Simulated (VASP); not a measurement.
Output of a VASP run:

OUTCAR:
```
 ion  position               nearest neighbor table
   1  0.333  0.667  0.250-   2 3.15   2 3.15   2 3.15   2 3.15   2 3.15   2 3.15
   2  0.667  0.333  0.750-   1 3.15   1 3.15   1 3.15   1 3.15   1 3.15   1 3.15
  LATTYP: Found a hexagonal cell.
 ALAT       =     3.2201540000
 C/A-ratio  =     1.5803380832
 Subroutine PRICEL returns:
 Original cell was already a primitive cell.
 Subroutine GETGRP returns: Found 24 space group operations
The static configuration has the point symmetry D_3d.
 The point group associated with its full space group is D_6h.
The dynamic configuration has the point symmetry D_3d.
The overall configuration has the point symmetry D_3d.
 Subroutine INISYM returns: Found 24 space group operations
 Subroutine IBZKPT returns following result:
 Found    150 irreducible k-points:

 Following reciprocal coordinates:
            Coordinates               Weight
  0.000000  0.000000  0.000000      1.000000
  0.062500  0.000000  0.000000      6.000000
  0.125000  0.000000  0.000000      6.000000
  0.187500 -0.000000  0.000000      6.000000
  0.250000  0.000000  0.000000      6.000000
  0.312500  0.000000  0.000000      6.000000
  0.375000 -0.000000  0.000000      6.000000
  0.437500 -0.000000  0.000000      6.000000
  0.500000  0.000000  0.000000      3.000000
  0.062500  0.062500  0.000000      6.000000
  0.125000  0.062500  0.000000     12.000000
  0.187500  0.062500  0.000000     12.000000
  0.250000  0.062500  0.000000     12.000000
  0.312500  0.062500  0.000000     12.000000
  0.375000  0.062500  0.000000     12.000000
  0.437500  0.062500  0.000000     12.000000
  0.125000  0.125000  0.000000      6.000000
  0.187500  0.125000  0.000000     12.000000
  0.250000  0.125000  0.000000     12.000000
  0.312500  0.125000  0.000000     12.000000
  0.375000  0.125000  0.000000     12.000000
  0.437500  0.125000  0.000000      6.000000
  0.187500  0.187500  0.000000      6.000000
  0.250000  0.187500  0.000000     12.000000
  0.312500  0.187500  0.000000     12.000000
  0.375000  0.187500  0.000000     12.000000
  0.250000  0.250000  0.000000      6.000000
  0.312500  0.250000  0.000000     12.000000
  0.375000  0.250000  0.000000      6.000000
  0.312500  0.312500  0.000000      6.000000
  0.000000  0.000000  0.111111      2.000000
  0.062500  0.000000  0.111111     12.000000
  0.125000  0.000000  0.111111     12.000000
  0.187500 -0.000000  0.111111     12.000000
  0.250000  0.000000  0.111111     12.000000
  0.312500  0.000000  0.111111     12.000000
  0.375000 -0.000000  0.111111     12.000000
  0.437500 -0.000000  0.111111     12.000000
  0.500000  0.000000  0.111111      6.000000
  0.062500  0.062500  0.111111     12.000000
   k-points           NKPTS =    150   k-points in BZ     NKDIM =    150   number of bands    NBANDS=     28
   number of dos      NEDOS =    301   number of ions     NIONS =      2
   total plane-waves  NPLWV =   9720
   dimension x,y,z NGX =    18 NGY =   18 NGZ =   30
   dimension x,y,z NGXF=    36 NGYF=   36 NGZF=   60
   ions per type =               2
   PREC   = accura    normal or accurate (medium, high low for compatibility)
   ISTART =      0    job   : 0-new  1-cont  2-samecut
   ICHARG =      2    charge: 1-file 2-atom 10-const
   ISPIN  =      1    spin polarized calculation?
   LNONCOLLINEAR =      T non collinear calculations
   LSORBIT =      T    spin-orbit coupling
   INIWAV =      1    electr: 0-lowe 1-rand  2-diag
   ENCUT  =  300.0 eV  22.05 Ry    4.70 a.u.   4.55  4.55  7.19*2*pi/ulx,y,z
   NELM   =    100;   NELMIN=  2; NELMDL= -5     # of ELM steps
   EDIFF  = 0.1E-05   stopping-criterion for ELM
   LREAL  =      F    real-space projection
   NLSPLINE    = F    spline interpolate recip. space projectors
   LMAXMIX     =    6 max onsite mixed and CHGCAR
   VOSKOWN=      0    Vosko Wilk Nusair interpolation
   EDIFFG = 0.1E-04   stopping-criterion for IOM
...
```

**OSZICAR**
```
       N       E                     dE             d eps       ncg     rms          rms(c)
DAV:   1     0.578327862869E+02    0.57833E+02   -0.84518E+03  8936   0.904E+02
DAV:   2    -0.182305846705E+02   -0.76063E+02   -0.73311E+02 10216   0.260E+02
DAV:   3    -0.219015864824E+02   -0.36710E+01   -0.35370E+01 10952   0.399E+01
DAV:   4    -0.219756818668E+02   -0.74095E-01   -0.73147E-01 10272   0.562E+00
DAV:   5    -0.219770519496E+02   -0.13701E-02   -0.13691E-02 10476   0.676E-01    0.737E+01
DAV:   6    -0.214062754986E+02    0.57078E+00   -0.55357E-01  9000   0.567E+00    0.429E+01
DAV:   7    -0.212140022598E+02    0.19227E+00   -0.44112E-01  9052   0.488E+00    0.217E+01
DAV:   8    -0.212101245444E+02    0.38777E-02   -0.68073E-02 10036   0.185E+00    0.153E+00
DAV:   9    -0.212047311573E+02    0.53934E-02   -0.26285E-02  9004   0.120E+00    0.429E-01
DAV:  10    -0.212047462668E+02   -0.15109E-04   -0.84022E-04 10588   0.226E-01    0.135E-01
DAV:  11    -0.212047346934E+02    0.11573E-04   -0.26142E-05  9832   0.430E-02    0.830E-02
DAV:  12    -0.212047366817E+02   -0.19883E-05   -0.55438E-06  9820   0.183E-02    0.861E-02
DAV:  13    -0.212047381750E+02   -0.14933E-05   -0.21106E-06  8228   0.113E-02    0.221E-03
DAV:  14    -0.212047381805E+02   -0.55368E-08   -0.13622E-07  5160   0.332E-03
   1 F= -.21204738E+02 E0= -.21197422E+02  d E =-.146321E-01  mag=     0.0000     0.0000     0.0000
```

**OUTCAR**
```
------------------------ aborting loop because EDIFF is reached ----------------------------------------
  FORCE on cell =-STRESS in cart. coord.  units (eV):
  Direction    XX          YY          ZZ          XY          YZ          ZX
  --------------------------------------------------------------------------------------
  Total       -0.7231684     -0.7231683     -0.7124175     -0.0000000      0.0000000     -0.0000000
  in kB      -25.3535915    -25.3535884    -24.9766736     -0.0000000      0.0000000     -0.0000000
  external PRESSURE =     -25.2279512 kB  Pullay stress =       0.0000000 kB
  volume of cell :       45.70
      direct lattice vectors                 reciprocal lattice vectors
     3.220154000  0.000000000  0.000000000     0.310544154  0.179292762  0.000000000
    -1.610077000  2.788735000  0.000000000     0.000000000  0.358585524  0.000000000
     0.000000000  0.000000000  5.088932000     0.000000000  0.000000000  0.196504886
 POSITION                                       TOTAL-FORCE (eV/Angst)
 -----------------------------------------------------------------------------------
     -0.00000      1.85916      1.27223        -0.000000     -0.000000      0.000000
      1.61008      0.92958      3.81670         0.000000      0.000000      0.000000
 -----------------------------------------------------------------------------------
    total drift:                                0.000229     -0.000132      0.000109
  FREE ENERGIE OF THE ION-ELECTRON SYSTEM (eV)
  ---------------------------------------------------
  free  energy   TOTEN  =       -21.2047381805 eV

  energy  without entropy=      -21.1901061273  energy(sigma->0) =      -21.19742215

 total charge

# of ion       s       p       d       tot
------------------------------------------
    1        0.388   6.425   1.536   8.349
    2        0.388   6.425   1.536   8.349
--------------------------------------------------
tot          0.777  12.850   3.072  16.699

 magnetization (x)

# of ion       s       p       d       tot
------------------------------------------
    1       -0.000  -0.000   0.000  -0.000
    2        0.000  -0.000   0.000  -0.000
--------------------------------------------------
tot          0.000  -0.000   0.000  -0.000

 magnetization (y)

# of ion       s       p       d       tot
------------------------------------------
    1       -0.000   0.000  -0.000  -0.000
    2        0.000   0.000  -0.000   0.000
--------------------------------------------------
tot         -0.000   0.000  -0.000  -0.000

 magnetization (z)

# of ion       s       p       d       tot
------------------------------------------
    1        0.000   0.000   0.000   0.000
    2        0.000   0.000   0.000   0.000
--------------------------------------------------
tot          0.000   0.000   0.000   0.000

 Ion:    1  E_soc:     -1.3470157

 Ion:    2  E_soc:     -1.3470157
```
(Selected blocks of OUTCAR.)

File POSCAR:
```
Hf
1
    3.2201540000     0.0000000000     0.0000000000
   -1.6100770000     2.7887350000     0.0000000000
    0.0000000000     0.0000000000     5.0889320000
Hf
2
Direct
  0.3333330000   0.6666670000   0.2500000000
  0.6666670000   0.3333330000   0.7500000000
```

Q: Write an INCAR and KPOINTS that could have produced this output.

A: One answer among several that fit: the input of the run itself, PBE GGA with spin-orbit coupling, plane waves, VASP's PBE PAW potentials (set 64).

File KPOINTS:
```
K-points
0
gamma
 16 16 9
0 0 0
```

INCAR:
```
# general
SYSTEM        = Hf
PREC          = Accurate
ENCUT         = 300
LREAL         = F
LASPH         = T

# electronic loop
EDIFF         = 1E-6
NELM          = 100
ALGO          = Normal
LMAXMIX       = 6

# smearing
ISMEAR        = 0
SIGMA         = 0.136

# functional
GGA           = PE
GGA_COMPAT    = F

# spin
MAGMOM        = 0.0 0.0 0.0 0.0 0.0 0.0
LSORBIT       = T
LNONCOLLINEAR = T

# ions
ISIF          = 2

# output
LWAVE         = F
LCHARG        = F
LORBIT        = 11
```

POTCAR, in this order: Hf_pv (PBE.64 set). Program: vasp_ncl.

At this cut-off the stress carries a Pulay error, which pulls relaxed volumes low.

The structure is a computed database's hcp Hf entry with its cell scaled, so the printed stress isn't that of the entry's own cell; how it stands against other phases isn't given here. The cell was not relaxed at this level. The run is one of a series of settings (GGA_COMPAT = .FALSE., LNONCOLLINEAR = .TRUE., LSORBIT = .TRUE., MAGMOM = 0.0 0.0 0.0 0.0 0.0 0.0, program vasp_ncl against the base run), some of them coarse on purpose.
